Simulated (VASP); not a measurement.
Computed with PBE GGA, VASP's PBE PAW potentials (set 64) (plane waves; VASP).

Input for VASP

### KPOINTS
```
Automatic mesh
0
Gamma
12 12 12
0 0 0
```

### POSCAR
```
FeAl
1
    2.8672582382     0.0000000000     0.0000000000
    0.0000000000     2.8672582382     0.0000000000
    0.0000000000     0.0000000000     2.8672582382
Al Fe
1 1
Direct
  0.5000000000   0.5000000000   0.5000000000
 -0.0697530475   0.0000000000   0.0000000000
```

INCAR:
```
SYSTEM = FeAl
PREC = Accurate; ENCUT = 480; LREAL = F
LASPH = T
EDIFF = 1E-7; NELM = 100; ALGO = Normal
LMAXMIX = 4
ISMEAR = 1; SIGMA = 0.1
GGA = PE
ISIF = 2
LWAVE = F; LCHARG = F
```

POTCAR, in this order: Al Fe (PBE.64 set). Program: vasp_std.

Output of the run:

OSZICAR:
```
       N       E                     dE             d eps       ncg     rms          rms(c)
DAV:   1     0.285874044721E+02    0.28587E+02   -0.44953E+03  3528   0.117E+03
DAV:   2    -0.131750623734E+02   -0.41762E+02   -0.40145E+02  3544   0.174E+02
DAV:   3    -0.143459407804E+02   -0.11709E+01   -0.11465E+01  4272   0.392E+01
DAV:   4    -0.143702781543E+02   -0.24337E-01   -0.24313E-01  4546   0.512E+00
DAV:   5    -0.143707802693E+02   -0.50211E-03   -0.50210E-03  4379   0.644E-01    0.138E+01
DAV:   6    -0.162502903679E+02   -0.18795E+01   -0.71298E+01  4070   0.133E+02    0.175E+01
DAV:   7    -0.125042991883E+02    0.37460E+01   -0.35212E+01  3935   0.827E+01    0.249E+00
DAV:   8    -0.124716003726E+02    0.32699E-01   -0.22018E-01  3874   0.577E+00    0.142E+00
DAV:   9    -0.124564812453E+02    0.15119E-01   -0.52569E-02  4401   0.344E+00    0.350E-01
DAV:  10    -0.124560637238E+02    0.41752E-03   -0.13234E-03  5005   0.525E-01    0.163E-01
DAV:  11    -0.124560249258E+02    0.38798E-04   -0.71775E-05  3784   0.615E-02    0.416E-02
DAV:  12    -0.124560227576E+02    0.21682E-05   -0.88970E-06  4191   0.393E-02    0.114E-02
DAV:  13    -0.124560224789E+02    0.27871E-06   -0.30302E-07  2818   0.602E-03    0.176E-03
DAV:  14    -0.124560224383E+02    0.40583E-07   -0.41896E-08  1898   0.247E-03
   1 F= -.12456022E+02 E0= -.12455965E+02  d E =-.172271E-03
```

File OUTCAR:
```
------------------------ aborting loop because EDIFF is reached ----------------------------------------
  FORCE on cell =-STRESS in cart. coord.  units (eV):
  Direction    XX          YY          ZZ          XY          YZ          ZX
  --------------------------------------------------------------------------------------
  Total        0.1494773      0.6276801      0.6276801      0.0000000      0.0000000     -0.0000000
  in kB       10.1598030     42.6627171     42.6627171      0.0000000      0.0000000     -0.0000000
  external PRESSURE =      31.8284124 kB  Pullay stress =       0.0000000 kB
  volume of cell :       23.57
      direct lattice vectors                 reciprocal lattice vectors
     2.867258238  0.000000000  0.000000000     0.348765237  0.000000000  0.000000000
     0.000000000  2.867258238  0.000000000     0.000000000  0.348765237  0.000000000
     0.000000000  0.000000000  2.867258238     0.000000000  0.000000000  0.348765237
 POSITION                                       TOTAL-FORCE (eV/Angst)
 -----------------------------------------------------------------------------------
      1.43363      1.43363      1.43363        -1.618708     -0.000000      0.000000
      2.66726      0.00000      0.00000         1.618708      0.000000     -0.000000
 -----------------------------------------------------------------------------------
    total drift:                                0.000195      0.000000      0.000005
  FREE ENERGIE OF THE ION-ELECTRON SYSTEM (eV)
  ---------------------------------------------------
  free  energy   TOTEN  =       -12.4560224383 eV

  energy  without entropy=      -12.4558501673  energy(sigma->0) =      -12.45596501
```
(Selected blocks of OUTCAR.)

The compound is FeAl in the CsCl type structure. This cell was strained or had an atom moved on purpose. The run is not spin-polarised, so no magnetic state was tried. The electron count is odd and the run is not spin-polarised, which forces a metal.
